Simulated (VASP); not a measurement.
# CmPd3 (Pm-3m) in VASP: a series of runs, part 2 of 2

VASP 6.6.1. Earlier steps stand in the parts before.

## (3) Single point, PBE+U, collinear spin, typed start

This run uses another cell than the first one, of 18.35 Å³/atom, 0.953 times its volume.

Input file INCAR:

```
SYSTEM = CmPd3
PREC = Accurate ; ENCUT = 520
EDIFF = 1E-7 ; ISMEAR = 0
SIGMA = 0.05 ; LREAL = .False.
LASPH = .True. ; NELM = 150
ALGO = Normal ; ISIF = 2
LWAVE = .False. ; LCHARG = .True.
ISPIN = 2 ; MAGMOM = 7.51 0 0 0
LORBIT = 11 ; LMAXMIX = 6
LDAU = .True. ; LDAUTYPE = 2
LDAUL = 3 -1 ; LDAUU = 4 0
LDAUJ = 0 0 ; LDAUPRINT = 1
GGA = PE ; LELF = .True.
LVHAR = .True. ; NBANDS = 36
```

Input file KPOINTS:

```
regular mesh
0
Gamma
  8 8 8
  0 0 0
```

Input file POSCAR:

```
CmPd3
1.0
    4.1866090006      0.0000000000      0.0000000000
    0.0000000000      4.1866090006      0.0000000000
    0.0000000000      0.0000000000      4.1866090006
Cm Pd
1 3
Direct
    0.0000000000      0.0000000000      0.0000000000
    0.0000000000      0.5000000000      0.5000000000
    0.5000000000      0.5000000000      0.0000000000
    0.5000000000      0.0000000000      0.5000000000
```

Potentials or basis: VASP PAW PBE potentials, release 64 (Cm, Pd).

On the command line:

```bash
> cat potpaw_PBE.64/Cm/POTCAR potpaw_PBE.64/Pd/POTCAR > POTCAR
> mpirun -np 1 vasp_std > vasp.out
```

OUTCAR:

```text
SYSTEM = CmPd3
   PREC = Accurate
   ENCUT = 520
   EDIFF = 1E-7
   ISMEAR = 0
   LREAL = .False.
   LASPH = .True.
   NELM = 150
   ISIF = 2
   ISPIN = 2
   LORBIT = 11
   GGA = PE

 ion  position               nearest neighbor table
   1  0.000  0.000  0.000-   2 2.96   3 2.96   4 2.96   2 2.96   4 2.96   2 2.96   3 2.96   2 2.96
                             3 2.96   4 2.96   4 2.96   3 2.96
   2  0.000  0.500  0.500-   1 2.96   3 2.96   4 2.96   1 2.96   3 2.96   1 2.96   4 2.96   1 2.96
                             3 2.96   4 2.96   3 2.96   4 2.96
   3  0.500  0.500  0.000-   1 2.96   2 2.96   4 2.96   2 2.96   4 2.96   1 2.96   4 2.96   4 2.96
                             1 2.96   2 2.96   2 2.96   1 2.96
   4  0.500  0.000  0.500-   1 2.96   2 2.96   3 2.96   1 2.96   3 2.96   2 2.96   3 2.96   3 2.96
                             1 2.96   2 2.96   1 2.96   2 2.96

  LATTYP: Found a simple cubic cell.
 ALAT       =     4.1866090006

  Lattice vectors:

 A1 = (   4.1866090006,   0.0000000000,   0.0000000000)
 A2 = (   0.0000000000,   4.1866090006,   0.0000000000)
 A3 = (   0.0000000000,   0.0000000000,   4.1866090006)

Analysis of symmetry for initial positions (statically):
=====================================================================
 Subroutine PRICEL returns:
 Original cell was already a primitive cell.

 Routine SETGRP: Setting up the symmetry group for a
 simple cubic supercell.

 Subroutine GETGRP returns: Found 48 space group operations
 (whereof 48 operations were pure point group operations)
 out of a pool of 48 trial point group operations.

The static configuration has the point symmetry O_h .

Analysis of symmetry for dynamics (positions and initial velocities):
=====================================================================
 Subroutine PRICEL returns:
 Original cell was already a primitive cell.

 Routine SETGRP: Setting up the symmetry group for a
 simple cubic supercell.

 Subroutine GETGRP returns: Found 48 space group operations
 (whereof 48 operations were pure point group operations)
 out of a pool of 48 trial point group operations.

The dynamic configuration has the point symmetry O_h .

Analysis of structural, dynamic, and magnetic symmetry:
[... 189 lines left out ...]
  o =  0.0196  v = -0.0000 -1.0000 -0.0000 -0.0000 -0.0000  0.0000  0.0000  0.0000  0.0000  0.0000  0.0000  0.0000  0.0000  0.0000      0.0000  0.0000  0.0000  0.0000  0.0000  0.0000  0.0000  0.0000  0.0000  0.0000  0.0000  0.0000  0.0000  0.0000
  o =  0.0324  v =  0.0000  0.0000  0.0000  0.0000  0.0000  0.0000  0.0000 -0.0005  0.0000  0.0007 -0.0000  0.3359  0.9053  0.2602      0.0000  0.0000  0.0000  0.0000  0.0000  0.0000  0.0000  0.0000  0.0000  0.0000  0.0000  0.0000  0.0000  0.0000
  o =  0.0324  v =  0.0000  0.0000  0.0000  0.0000  0.0000  0.0000  0.0000  0.0000 -0.0000  0.0000  0.0000 -0.7157  0.4248 -0.5544      0.0000  0.0000  0.0000  0.0000  0.0000  0.0000  0.0000  0.0000  0.0000  0.0000  0.0000  0.0000  0.0000  0.0000
  o =  0.0324  v =  0.0000  0.0000  0.0000  0.0000  0.0000  0.0000  0.0000 -0.6124 -0.0000  0.7906 -0.0000 -0.0003 -0.0007 -0.0002      0.0000  0.0000  0.0000  0.0000  0.0000  0.0000  0.0000  0.0000  0.0000  0.0000  0.0000  0.0000  0.0000  0.0000
  o =  0.9895  v =  0.0000  0.0000 -0.0000 -0.0000  0.2347  0.9549  0.1818  0.0000  0.0000  0.0000  0.0000  0.0000  0.0000  0.0000      0.0000  0.0000  0.0000  0.0000  0.0000  0.0000  0.0000  0.0000  0.0000  0.0000  0.0000  0.0000  0.0000  0.0000
  o =  0.9895  v =  0.6124 -0.0000 -0.7906 -0.0000  0.0000 -0.0000  0.0000  0.0000  0.0000  0.0000  0.0000  0.0000  0.0000  0.0000      0.0000  0.0000  0.0000  0.0000  0.0000  0.0000  0.0000  0.0000  0.0000  0.0000  0.0000  0.0000  0.0000  0.0000
  o =  0.9895  v =  0.0000 -0.0000 -0.0000  0.0000  0.7549 -0.2969  0.5848  0.0000  0.0000  0.0000  0.0000  0.0000  0.0000  0.0000      0.0000  0.0000  0.0000  0.0000  0.0000  0.0000  0.0000  0.0000  0.0000  0.0000  0.0000  0.0000  0.0000  0.0000
  o =  0.9902  v =  0.0000  0.0000  0.0000  0.0000  0.0000  0.0000  0.0000 -0.0019 -0.0000 -0.0015 -0.9913  0.0808  0.0000 -0.1043      0.0000  0.0000  0.0000  0.0000  0.0000  0.0000  0.0000  0.0000  0.0000  0.0000  0.0000  0.0000  0.0000  0.0000
  o =  0.9902  v =  0.0000  0.0000  0.0000  0.0000  0.0000  0.0000  0.0000  0.0019  0.0000  0.0015 -0.1320 -0.6070  0.0000  0.7837      0.0000  0.0000  0.0000  0.0000  0.0000  0.0000  0.0000  0.0000  0.0000  0.0000  0.0000  0.0000  0.0000  0.0000
  o =  0.9902  v =  0.0000  0.0000  0.0000  0.0000  0.0000  0.0000  0.0000  0.7906 -0.0000  0.6124 -0.0021  0.0017  0.0000 -0.0021      0.0000  0.0000  0.0000  0.0000  0.0000  0.0000  0.0000  0.0000  0.0000  0.0000  0.0000  0.0000  0.0000  0.0000
  o =  0.9931  v =  0.0000  0.0000  0.0000  0.0000  0.0000  0.0000  0.0000 -0.0000 -1.0000 -0.0000 -0.0000 -0.0000  0.0000  0.0000      0.0000  0.0000  0.0000  0.0000  0.0000  0.0000  0.0000  0.0000  0.0000  0.0000  0.0000  0.0000  0.0000  0.0000

 number of electron      48.0000025 magnetization      -0.9721968

 Free energy of the ion-electron system (eV)
  ---------------------------------------------------
  ext. energy  EPLUGINS =         0.00000000
  ---------------------------------------------------
  free energy    TOTEN  =       -31.93957148 eV

  energy without entropy =      -31.93804800  energy(sigma->0) =      -31.93880974

 E-fermi :   9.3530     XC(G=0): -12.4058

 val. band max:        9.3529042582   @ k =   0.2500   0.0000   0.0000
 cond. band min:       9.3535335077   @ k =   0.3750   0.0000   0.0000
 fundamental gap:      0.0006292494
 Fermi energy:         9.3529996548

 spin component 1

 k-point     1 :       0.0000    0.0000    0.0000
  band No.  band energies     occupation
      1     -39.7128      1.00000
      2     -10.0683      1.00000
      3     -10.0682      1.00000
      4     -10.0682      1.00000
      5       3.2984      1.00000
      6       5.0172      1.00000
[... 1865 lines left out ...]
     35      16.4282      0.00000
     36      19.7468      0.00000

 [... further k-points ...]

------------------------ aborting loop because EDIFF is reached ----------------------------------------

  FORCE on cell =-STRESS in cart. coord.  units (eV):
  Direction    XX          YY          ZZ          XY          YZ          ZX
  --------------------------------------------------------------------------------------
  -------------------------------------------------------------------------------------
  Total       -0.6555447     -0.6555447     -0.6555447      0.0000000     -0.0000000      0.0000000
  in kB      -14.3128359    -14.3128359    -14.3128359      0.0000000     -0.0000000      0.0000000
  external PRESSURE =     -14.3128359 kB  Pullay stress =       0.0000000 kB

 VOLUME and BASIS-vectors are now :
 -----------------------------------------------------------------------------
  energy-cutoff  :      520.00
  volume of cell :       73.38
      direct lattice vectors                 reciprocal lattice vectors
     4.186609001  0.000000000  0.000000000     0.238856793  0.000000000  0.000000000
     0.000000000  4.186609001  0.000000000     0.000000000  0.238856793  0.000000000
     0.000000000  0.000000000  4.186609001     0.000000000  0.000000000  0.238856793

 POSITION                                       TOTAL-FORCE (eV/Angst)
 -----------------------------------------------------------------------------------
      0.00000      0.00000      0.00000         0.000000      0.000000      0.000000
      0.00000      2.09330      2.09330         0.000000      0.000000      0.000000
      2.09330      2.09330      0.00000         0.000000      0.000000      0.000000
      2.09330      0.00000      2.09330         0.000000      0.000000      0.000000
 -----------------------------------------------------------------------------------
    total drift:                                0.000000     -0.000000     -0.000000

  FREE ENERGIE OF THE ION-ELECTRON SYSTEM (eV)
  ---------------------------------------------------
  free  energy   TOTEN  =       -31.9395714780 eV

  energy  without entropy=      -31.9380479966  energy(sigma->0) =      -31.93880974

 total charge

# of ion       s       p       d       f       tot
--------------------------------------------------
    1        2.225   6.252   0.800   7.073  16.351
    2        0.480   0.342   8.579   0.000   9.401
    3        0.480   0.342   8.579   0.000   9.401
    4        0.480   0.342   8.579   0.000   9.401
--------------------------------------------------
tot          3.665   7.280  26.536   7.073  44.554

 magnetization (x)

# of ion       s       p       d       f       tot
--------------------------------------------------
    1       -0.004   0.014  -0.012  -1.024  -1.026
    2        0.002   0.006   0.022   0.000   0.030
    3        0.002   0.006   0.022   0.000   0.030
    4        0.002   0.006   0.022   0.000   0.030
--------------------------------------------------
tot          0.002   0.033   0.052  -1.024  -0.936
```

Wall time 4.2 min (1 thread of AMD EPYC 9R45 (Zen 5), shared host); peak memory 0.28 GiB.

Results:

```yaml
Free_energy: -31.9396 eV
Pressure: -1.4 GPa
Band_gap_on_the_k_mesh: none (metal or under the smearing width)
Net_moment: -0.97 μB per cell
Site_moments: Cm -1.03; Pd +0.03 μB
Valence_electrons_inside_the_program's_atomic_spheres: Cm 16.35; Pd 9.40
```

Levels at points of the mesh, in eV from the Fermi level:
Spin up:
```tsv
k point	band 21	band 22	band 23	band 24	band 25	band 26
(0.00, 0.00, 0.00)	0.00	0.00	0.00	2.33	2.33	2.34
(0.50, 0.00, 0.00)	-1.08	-1.08	-0.57	0.00	2.60	2.60
(0.50, 0.50, 0.00)	-1.26	-1.12	-0.77	-0.68	2.25	2.25
(0.50, 0.50, 0.50)	-0.30	-0.30	0.66	2.15	2.15	2.15
```
Spin down:
```tsv
k point	band 21	band 22	band 23	band 24	band 25	band 26	band 27	band 28
(0.00, 0.00, 0.00)	-0.43	0.01	0.01	0.01	2.11	2.11	2.11	3.79
(0.50, 0.00, 0.00)	-1.48	-1.21	-0.98	-0.76	0.01	2.34	2.42	2.42
(0.50, 0.50, 0.00)	-1.61	-1.54	-1.54	-1.11	-0.80	1.97	1.97	2.67
(0.50, 0.50, 0.50)	-0.29	-0.29	-0.29	1.26	2.30	2.30	2.30	2.73
```

Eigenvalues of the final occupation matrices:
```csv
site,spin,trace,eigenvalues
site 1 f,1,3.04,0.02 0.02 0.02 0.02 0.99 0.99 0.99
site 1 f,2,4.06,0.03 0.03 0.03 0.99 0.99 0.99 0.99
```

Caveat: the magnetic or orbital state may not be the lowest; spin-orbit coupling is left out, which moves the levels of the heavy elements; the moment fell far below its start of 7.51 μB, so a state of higher moment may lie lower in energy; the U is typed as a test and isn't derived for this compound.
